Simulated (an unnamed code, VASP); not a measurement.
# Cross-check of Sn2TeO (CuAu-ordered zincblende type (invented)) between VASP and the unnamed code, part 2 of 2

Wanted: the spread between two codes on one cell, functional and k mesh. The cell is generated by rule, not measured, and may not be a known phase. The two relaxations start from unlike cells of this crystal (the structure described is the unnamed code's start), so only their ends are compared.

VASP 6.6.1 and the unnamed code.

So far: Starting point; the unnamed code: relaxation of cell and atoms, PBE; VASP: relaxation of cell and atoms, PBE.

### 3. VASP: relaxation of cell and atoms, PBE (continued)

Level of this step: PBE; plane waves and PAW (O, Te, Sn_d); invented cell (VASP).

Numbers of over 12 decimals in the logs are rounded to 6 here.

From OUTCAR (step 3):

```text
ion  position               nearest neighbor table
   1  0.000  0.000  0.000-   4 2.40   4 2.40   3 2.40   3 2.40
   2  0.500  0.500  0.500-   3 3.24   3 3.24   4 3.24   4 3.24   4 3.35   4 3.35   3 3.35   3 3.35

  LATTYP: Found a simple tetragonal cell.
 ALAT       =     4.7947103047
 C/A-ratio  =     0.9409398686

 Subroutine GETGRP returns: Found  8 space group operations
 (whereof  8 operations were pure point group operations)

The static configuration has the point symmetry D_2d.

 Found     30 irreducible k-points:

   k-points           NKPTS =     30   k-points in BZ     NKDIM =     30   number of bands    NBANDS=     26

   dimension x,y,z NGX =    40 NGY =   40 NGZ =   36
   dimension x,y,z NGXF=    80 NGYF=   80 NGZF=   72

   ENCUT  =  600.0 eV  44.10 Ry    6.64 a.u.   9.58  9.58  9.01*2*pi/ulx,y,z

   NELECT =      40.0000    total number of electrons

 k-points in reciprocal lattice and weights: Automatic mesh
   0.00000000  0.00000000  0.00000000       0.007
   0.16666667  0.00000000  0.00000000       0.028
   0.33333333  0.00000000  0.00000000       0.028
   0.50000000  0.00000000  0.00000000       0.014
   0.16666667  0.16666667  0.00000000       0.028
   0.33333333  0.16666667  0.00000000       0.056
   0.50000000  0.16666667  0.00000000       0.028
   0.33333333  0.33333333  0.00000000       0.028
   0.50000000  0.33333333  0.00000000       0.028
[...]
0.50000000  0.33333333  0.50000000       0.028
   0.50000000  0.50000000  0.50000000       0.007

 average (electrostatic) potential at core
       1 -68.8302       2 -88.6231       3-101.1589       4-101.1589

 E-fermi :   6.2105

 k-point     1 :       0.0000    0.0000    0.0000
  band No.  band energies     occupation
    ...
     16       1.1686      2.00000
     17       2.2957      2.00000
     18       3.7029      2.00000
     19       3.7029      2.00000
     20       4.3883      2.00000
     21       8.5927      0.00000
     22       9.0974      0.00000
     23       9.6278      0.00000
     24       9.6278      0.00000
     25      10.6816      0.00000
    ...

 k-point     2 :       0.1667    0.0000    0.0000
  band No.  band energies     occupation
    ...
     16       2.3857      2.00000
     17       2.7312      2.00000
     18       3.5666      2.00000
     19       4.1350      2.00000
     20       4.3211      2.00000
     21       8.4834      0.00000
     22       8.6972      0.00000
     23       9.4892      0.00000
     24       9.5574      0.00000
     25      10.2544      0.00000
    ...

 k-point     3 :       0.3333    0.0000    0.0000
  band No.  band energies     occupation
    ...
     16       2.8525      2.00000
     17       3.2280      2.00000
     18       4.0362      2.00000
     19       4.4052      2.00000
     20       5.0197      2.00000
     21       7.5686      0.00000
     22       7.9220      0.00000
     23       9.4306      0.00000
     24       9.7642      0.00000
     25      10.1236      0.00000
    ...

  Total       -0.0023323     -0.0023323      0.0175198      0.0000000      0.0000000      0.0000000
  in kB       -0.0360592     -0.0360592      0.2708674      0.0000000      0.0000000      0.0000000
  external PRESSURE =       0.0662497 kB  Pullay stress =       0.0000000 kB

  energy-cutoff  :      600.00
  volume of cell :      103.63
      direct lattice vectors                 reciprocal lattice vectors
     4.801997191  0.000000000  0.000000000     0.208246686  0.000000000  0.000000000
     0.000000000  4.801997191 -0.000000000     0.000000000  0.208246686 -0.000000000
     0.000000000  0.000000000  4.494054298     0.000000000  0.000000000  0.222516226

 POSITION                                       TOTAL-FORCE (eV/Angst)
 -----------------------------------------------------------------------------------
      0.00000      0.00000      4.49405        -0.000000     -0.000000      0.000000
      2.40100      2.40100      2.24703        -0.000000      0.000000      0.000000
      0.00000      2.40100      0.04976        -0.000000     -0.000000     -0.002138
      2.40100      0.00000      4.44429         0.000000      0.000000      0.002138
 -----------------------------------------------------------------------------------
    total drift:                               -0.000000      0.000000     -0.000567

  FREE ENERGIE OF THE ION-ELECTRON SYSTEM (eV)
  ---------------------------------------------------
  free  energy   TOTEN  =       -17.7215221296 eV

  energy  without entropy=      -17.7186460921  energy(sigma->0) =      -17.72008411

 reached required accuracy - stopping structural energy minimisation

 total charge
# of ion       s       p       d       tot
------------------------------------------
    1        1.585   3.307   0.000   4.892
    2        1.394   1.928   0.030   3.351
    3        1.372   0.658  10.013  12.042
    4        1.372   0.658  10.013  12.042
--------------------------------------------------
tot          5.722   6.550  20.055  32.327

[... 3 further parts left out ...]
```

CONTCAR:

```
Sn2TeO
   1.00000000000000
     4.8019971905068388    0.0000000000000000    0.0000000000000000
     0.0000000000000000    4.8019971905068388   -0.0000000000000001
     0.0000000000000000    0.0000000000000001    4.4940542980225038
  O               Te              Sn
     1     1     2
Direct
     0.0000000000000000    0.0000000000000000    1.0000000000000000
     0.5000000000000000    0.5000000000000000    0.5000000000000000
     0.0000000000000000    0.5000000000000000    0.0110731806617646
     0.5000000000000000    0.0000000000000000    0.9889269921382353
```

### 4. Side by side

Known differences besides the potentials themselves: the data sets hold 50 valence electrons in the unnamed code (on its default PAW (the set named soft_2) files) and 40 in VASP; the cutoff is 420 eV in the unnamed code and 600 eV in VASP; the unnamed code adds a Pulay correction to the stress that steers its cell, VASP none. Total energies have different zeros and are not compared.

Both answers:

| quantity | unnamed code | VASP | difference |
| --- | --- | --- | --- |
| volume (Å³) | 115.13 | 103.63 | +11.10 % |
| edge a after relaxation, in the typed setting (Å) | 4.441 | 4.802 | -7.51 % |
| edge c after relaxation, in the typed setting (Å) | 5.837 | 4.494 | +29.87 % |

### 5. What came out

| Property | Result |
| --- | --- |
| difference in edge c after relaxation, in the typed setting (relaxation of cell and atoms, PBE) | 30 % |

In words: The difference in edge c after relaxation, in the typed setting is 30 % (relaxation of cell and atoms, PBE), beyond the 1.2 % picked in this series as the mark of a large difference, as far as the stopping tolerances let one tell. The data sets hold unlike numbers of valence electrons (50 in the unnamed code and 40 in VASP), so part of the differences may come from the potentials. The two walks of the relaxation of cell and atoms, PBE pair probably ended in different structures or states, so their differences don't measure the programs' agreement. What causes the difference of the relaxation of cell and atoms, PBE pair stays open here. How closely two codes agree says nothing of how well the functional describes the real material.

Run times and hardware (cell relaxation, PBE, Sn2TeO, 4 atoms, k-mesh 6×6×4), on shared hosts:

| program | cutoff | hardware | wall time |
| --- | --- | --- | --- |
| VASP | 600 eV | 2 MPI ranks of Intel Xeon 6975P-C (Granite Rapids) | not given |
| unnamed code | 420 eV | 2 threads of Intel Xeon Platinum 8488C (Sapphire Rapids) | 31 s |

[Lines on the potential files, build, host, timing and source positions are cut from VASP's logs without a mark.]

[Logs are printed without paths, hosts, clocks, repeated set-up lines and the standing remarks that a program may print on its own settings, such as how far it seeks lower states.]

[Hosts, paths, dates, database ids (printed as entryN), source tags and the programs' standing remarks are cut or masked in the printed files.]

[VASP runs that did not converge can be left out without a line of their own.]
